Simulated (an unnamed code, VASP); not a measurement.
# Cross-check of TiTe2 between VASP and the unnamed code, part 2 of 2

Wanted: the spread between two codes on one cell, functional and k mesh. Of the first pair: The structure shown is the end of the unnamed-code relaxation below.

VASP 6.6.1 and the unnamed code.

So far. Step 4 (Comparison): The largest component of a force difference here is 16 meV/Å. A gap on the mesh is an upper bound, since the band edges may lie between its points. Where the cell holds vacuum, a pressure given here is an average over it and none of the material.

## Step 5: unnamed code: relaxation, PBE

Level of this step: the unnamed code beside VASP: Kohn-Sham DFT, plane waves, PBE (unnamed code).

The two programs are compared at the cell with which this relaxation starts, whose forces are those of its first step.

The structure compared here is the start of the unnamed-code relaxation; VASP solves that cell, so the two are compared at the walk's first step.

Contents of input.yaml:

```yaml
crystal:
  lattice:
    - [3.7478685862, 0.0, 0.0]
    - [-1.8739342931, 3.1483769234, 0.0]
    - [0.0, 0.0, 31.0]
  atoms:
    - { symbol: Ti, position: [0.3314435065, 0.6628870129, 0.3225806452] }
    - { symbol: Te, position: [0.6676115801, 0.3352231602, 0.3805561986] }
    - { symbol: Te, position: [0.6676115801, 0.3352231602, 0.2646050918] }
  periodic: [true, true, false]
kpoints:
  mp_grid: { grid: [12, 12, 1] }
hamiltonian:
  xc: pbe
  pseudopotentials: { kind: paw, paw: { folder: soft_1 } }
scf:
  occupations: { method: gaussian, width: 0.01 }
output:
  forces: true
  stress: true
  eigenvalues: true
relax:
  adjacent_minimum: "off"
  f_tol: 0.001
  max_steps: 60
```

Command:

```bash
$ dft run input.yaml --threads 4 --pin off --max-ram 16384MiB --backend cpu --events-out ev --progress --plain --runs-dir out
```

Numbers of over 12 decimals in the logs are rounded to 6 here.

Log:

```text
[...]
Crystal: 3 atoms, lattice volume = 365.791 Å³
Basis set: ecut = 420 eV, 7127 PW (Γ), exchange–correlation on 54×50×432 points (8 copies of the dense FFT grid, shifted against one another)
Bands: 27, of which v1, the nominal top of the filled ones, is band 22 counted from 1 (21 counted from 0)
Symmetry: 4 space group operations
[...]
--- Relaxed structure (5 steps of the walk, 4 accepted, 0 SCFs on fresh bases) ---
  F+E_penalty+E_count = -16461.52771124 eV   max|allowed force component| = 2.803e-4 eV/Å
  cell:  # Å, volume = 365.7908 Å³
    - [3.7478685862, 0.0, 0.0]
    - [-1.8739342931, 3.1483769234, 0.0]
    - [0.0, 0.0, 31.0]
  atoms:
    - { symbol: Ti, position: [0.329299, 0.658597, 0.3225806452] }
    - { symbol: Te, position: [0.668684, 0.337368, 0.380773] }
    - { symbol: Te, position: [0.668684, 0.337368, 0.264388] }
[key lines of the parts left out:]
SCF converged after 6 iterations
Free energy (F): -16461.527711 eV
Fermi energy:    -5.123775 eV
P = ½ c Tr σ = 1.0680 N/m
```

The job ended after 52 s (4 threads of Arm Neoverse V1, shared host; peak memory 0.85 GiB).

## Step 6: VASP: single point, PBE, start cell, pair 2

The same cell, functional, mesh and smearing now go to VASP, with its own data sets.

Contents of INCAR:

```
SYSTEM = TiTe2
PREC = Accurate
ENCUT = 400
EDIFF = 1E-06
NELM = 120
ISMEAR = 0
SIGMA = 0.01
LREAL = .FALSE.
ALGO = Normal
GGA = PE
NBANDS = 18
LASPH = .TRUE.
LORBIT = 11
LWAVE = .FALSE.
LCHARG = .FALSE.
ISIF = 2
LDIPOL = .TRUE.
IDIPOL = 3
DIPOL = 0.5 0.5 0.323
LVHAR = .TRUE.
GGA_COMPAT = .FALSE.
NELMDL = -8
KPAR = 2
```

Contents of POSCAR:

```
TiTe2
1.0
    3.7478685862      0.0000000000      0.0000000000
   -1.8739342931      3.1483769234      0.0000000000
    0.0000000000      0.0000000000     31.0000000000
Ti Te
1 2
Direct
    0.3314434788      0.6628869575      0.3225806452
    0.6676116021      0.3352232041      0.3805561935
    0.6676116021      0.3352232041      0.2646050968
```

Contents of KPOINTS:

```
Automatic mesh
0
Gamma
12 12 1
0 0 0
```

PAW data sets: Ti_sv and Te (PBE family, release 64).

Command:

```bash
$ mpirun -np 2 vasp_std
```

Log:

```text
[... set-up lines as in an earlier step ...]
 entering main loop
       N       E                     dE             d eps       ncg     rms          rms(c)
DAV:   1     0.138325357571E+03    0.13833E+03   -0.91956E+03  1900   0.799E+02
DAV:   2     0.276141923172E+00   -0.13805E+03   -0.13549E+03  2120   0.212E+02
DAV:   3    -0.170140544329E+02   -0.17290E+02   -0.17217E+02  2882   0.669E+01
DAV:   4    -0.179903155612E+02   -0.97626E+00   -0.97181E+00  2114   0.154E+01
[...]
DAV:  26    -0.158599422714E+02   -0.21503E-05   -0.96492E-08   964   0.175E-03    0.412E-04
DAV:  27    -0.158599436837E+02   -0.14123E-05   -0.33299E-08   982   0.723E-04    0.848E-04
DAV:  28    -0.158599443639E+02   -0.68023E-06   -0.13031E-08   946   0.764E-04
   1 F= -.15859944E+02 E0= -.15859871E+02  d E =-.147071E-03
```

OUTCAR, selected parts (step 6):

```text
  Total        0.4213884      1.2282794      0.2335456      0.0000000      0.0000000      0.0000000
  in kB        1.8456970      5.3799096      1.0229386      0.0000000      0.0000000      0.0000000
  external PRESSURE =       2.7495151 kB  Pullay stress =       0.0000000 kB

 POSITION                                       TOTAL-FORCE (eV/Angst)
 -----------------------------------------------------------------------------------
      0.00000      2.08702     10.00000        -0.000000     -0.077491     -0.000000
      1.87393      1.05541     11.79724         0.000000      0.038745      0.085313
      1.87393      1.05541      8.20276         0.000000      0.038745     -0.085313
 -----------------------------------------------------------------------------------
    total drift:                               -0.000000     -0.000062      0.000060

  FREE ENERGIE OF THE ION-ELECTRON SYSTEM (eV)
  ---------------------------------------------------
  free  energy   TOTEN  =       -15.8599443639 eV

  energy  without entropy=      -15.8597972927  energy(sigma->0) =      -15.85987083

[... 3 further parts left out ...]
[key lines of the parts left out:]
E-fermi :  -2.5711
```

The run ends at a pressure of 0.27 GPa, with forces up to 0.094 eV/Å.

## Step 7: Side by side

What differs besides the data sets and the points named for the pairs above, as far as they apply: the data sets hold 44 valence electrons in the unnamed code (on its PAW soft_1 files) and 24 in VASP. Total energies have different zeros and are not compared.

Forces (eV/Å; atoms numbered as in POSCAR):

| atom | unnamed code x, y, z | VASP x, y, z |
| --- | --- | --- |
| Ti1 | 0.000, -0.076, 0.000 | 0.000, -0.077, 0.000 |
| Te2 | 0.000, 0.038, 0.068 | 0.000, 0.039, 0.085 |
| Te3 | 0.000, 0.038, -0.068 | 0.000, 0.039, -0.085 |

The forces differ by 8.0 meV/Å r.m.s., which is 15.6 % of the r.m.s. force of 0.051 eV/Å (both taken over all components). Where the cell holds vacuum, a pressure given here is an average over it and none of the material.

## Step 8: unnamed code: relaxation, PBE

This run makes the geometry at which the two programs are then compared.

The structure compared here is the end of the unnamed-code relaxation.

input.yaml, the sections that differ from step 5:

```yaml
crystal:
  lattice:
    - [3.7103899003, 0.0, 0.0]
    - [-1.8551949501, 3.2457494057, 0.0]
    - [0.0, 0.0, 31.0]
  atoms:
    - { symbol: Ti, position: [0.3333333333, 0.6666666667, 0.3225806452] }
    - { symbol: Te, position: [0.6666666667, 0.3333333333, 0.3801980962] }
    - { symbol: Te, position: [0.6666666667, 0.3333333333, 0.2649631941] }
  periodic: [true, true, false]
# kpoints, hamiltonian, scf, output, relax: as in step 5
```

Command:

```bash
$ dft run input.yaml --threads 4 --pin off --max-ram 16384MiB --backend cpu --events-out ev --progress --plain --runs-dir out
```

Log:

```text
[...]
Crystal: 3 atoms, lattice volume = 373.333 Å³
Basis set: ecut = 420 eV, 7355 PW (Γ), exchange–correlation on 50×50×432 points (8 copies of the dense FFT grid, shifted against one another)
Bands: 27, of which v1, the nominal top of the filled ones, is band 22 counted from 1 (21 counted from 0)
Symmetry: 4 space group operations
[...]
F+E_penalty+E_count = -16461.54367231 eV   max|allowed force component| = 6.307e-4 eV/Å
  cell:  # Å, volume = 373.3329 Å³
    - [3.7103899003, -2.857892285921756e-11, 0.0]
    - [-1.855194950125, 3.245749, 0.0]
    - [0.0, 0.0, 31.0]
  atoms:
    - { symbol: Ti, position: [0.334050, 0.668099, 0.322581] }
    - { symbol: Te, position: [0.666309, 0.332617, 0.380374] }
    - { symbol: Te, position: [0.666309, 0.332617, 0.264788] }
[key lines of the parts left out:]
SCF converged after 2 iterations
Free energy (F): -16461.543672 eV
Fermi energy:    -5.184929 eV
P = ½ c Tr σ = 0.3817 N/m
```

Wall time 52 s (4 threads of Arm Neoverse V1, shared host); peak memory 0.86 GiB.

## Step 9: VASP: single point, PBE, relaxed atoms in a fixed cell, pair 3

The same cell, functional, mesh and smearing now go to VASP, with its own data sets.

INCAR is that of step 6.

Contents of POSCAR:

```
TiTe2
1.0
    3.7103899003      0.0000000000      0.0000000000
   -1.8551949501      3.2457494057      0.0000000000
    0.0000000000      0.0000000000     31.0000000000
Ti Te
1 2
Direct
    0.3340495073      0.6680990146      0.3225806452
    0.6663085796      0.3326171593      0.3803736770
    0.6663085796      0.3326171593      0.2647876135
```

KPOINTS is that of step 6.

Command:

```bash
$ mpirun -np 2 vasp_std
```

Log:

```text
[... set-up lines as in an earlier step ...]
 entering main loop
       N       E                     dE             d eps       ncg     rms          rms(c)
DAV:   1     0.136569925368E+03    0.13657E+03   -0.91975E+03  1908   0.798E+02
DAV:   2    -0.242288306918E+00   -0.13681E+03   -0.13484E+03  2136   0.210E+02
DAV:   3    -0.171973527416E+02   -0.16955E+02   -0.16874E+02  2922   0.663E+01
DAV:   4    -0.181163684085E+02   -0.91902E+00   -0.91507E+00  2100   0.149E+01
[...]
DAV:  24    -0.158770292193E+02   -0.56507E-05   -0.18960E-07  1366   0.221E-03    0.516E-03
DAV:  25    -0.158770330819E+02   -0.38626E-05   -0.11160E-07  1128   0.146E-03    0.207E-03
DAV:  26    -0.158770339238E+02   -0.84192E-06   -0.63602E-08   906   0.157E-03
   1 F= -.15877034E+02 E0= -.15877034E+02  d E =-.104322E-13
```

From OUTCAR (step 9):

```text
  Total        0.3666952      0.0796811     -0.0142979      0.0000000      0.0000000      0.0000000
  in kB        1.5736916      0.3419557     -0.0613604      0.0000000      0.0000000      0.0000000
  external PRESSURE =       0.6180956 kB  Pullay stress =       0.0000000 kB

 POSITION                                       TOTAL-FORCE (eV/Angst)
 -----------------------------------------------------------------------------------
      0.00000      2.16848     10.00000         0.000000      0.000748      0.000000
      1.85519      1.07959     11.79158        -0.000000     -0.000374      0.016987
      1.85519      1.07959      8.20842        -0.000000     -0.000374     -0.016987
 -----------------------------------------------------------------------------------
    total drift:                               -0.000000      0.000370      0.000106

  FREE ENERGIE OF THE ION-ELECTRON SYSTEM (eV)
  ---------------------------------------------------
  free  energy   TOTEN  =       -15.8770339238 eV

  energy  without entropy=      -15.8770339238  energy(sigma->0) =      -15.87703392

[... 1 part as in an earlier step ...]

[... 2 further parts left out ...]
[key lines of the parts left out:]
E-fermi :  -2.6647
```

The run ends at a pressure of 0.06 GPa, with forces up to 0.017 eV/Å.

## Step 10: Side by side

What differs besides the data sets and the points named for the pairs above, as far as they apply: the data sets hold 44 valence electrons in the unnamed code (on its PAW soft_1 files) and 24 in VASP. Total energies have different zeros and are not compared.

The two programs side by side:

| quantity | unnamed code | VASP | difference |
| --- | --- | --- | --- |
| gap on the k mesh (eV) | 0.098 | 0.097 | +0.001 |

The largest component of a force difference here is 17 meV/Å. A gap on the mesh is an upper bound, since the band edges may lie between its points. Where the cell holds vacuum, a pressure given here is an average over it and none of the material.

## Step 11: Summary of results

```yaml
difference_in_gap_on_the_k_mesh_single_point_pbe_relaxed_atoms_in_a_fixed_cell_pair_1: 0.0084 eV
r_m_s_force_difference_single_point_pbe_relaxed_atoms_in_a_fixed_cell_pair_1: 7.7 meV/Å
r_m_s_force_difference_single_point_pbe_start_cell_pair_2: 8 meV/Å
difference_in_gap_on_the_k_mesh_single_point_pbe_relaxed_atoms_in_a_fixed_cell_pair_3: 7.8e-4 eV
r_m_s_force_difference_single_point_pbe_relaxed_atoms_in_a_fixed_cell_pair_3: 8.0 meV/Å
```

**Reading.** The r.m.s. force difference is 8 meV/Å (single point, PBE, start cell, pair 2), within the 12 meV/Å picked in this series as the mark of a large difference. The data sets hold unlike numbers of valence electrons (44 in the unnamed code and 24 in VASP), so part of the differences may come from the potentials. 11 further pairs of this series are not shown here. How closely two codes agree says nothing of how well the functional describes the real material.

[Lines on the potential files, build, host, timing and source positions are cut from VASP's logs without a mark.]

[Logs are printed without paths, hosts, clocks, repeated set-up lines and the standing remarks that a program may print on its own settings, such as how far it seeks lower states.]

[Hosts, paths, dates, database ids (printed as entryN), source tags and the programs' standing remarks are cut or masked in the printed files.]

[VASP runs that did not converge can be left out without a line of their own.]
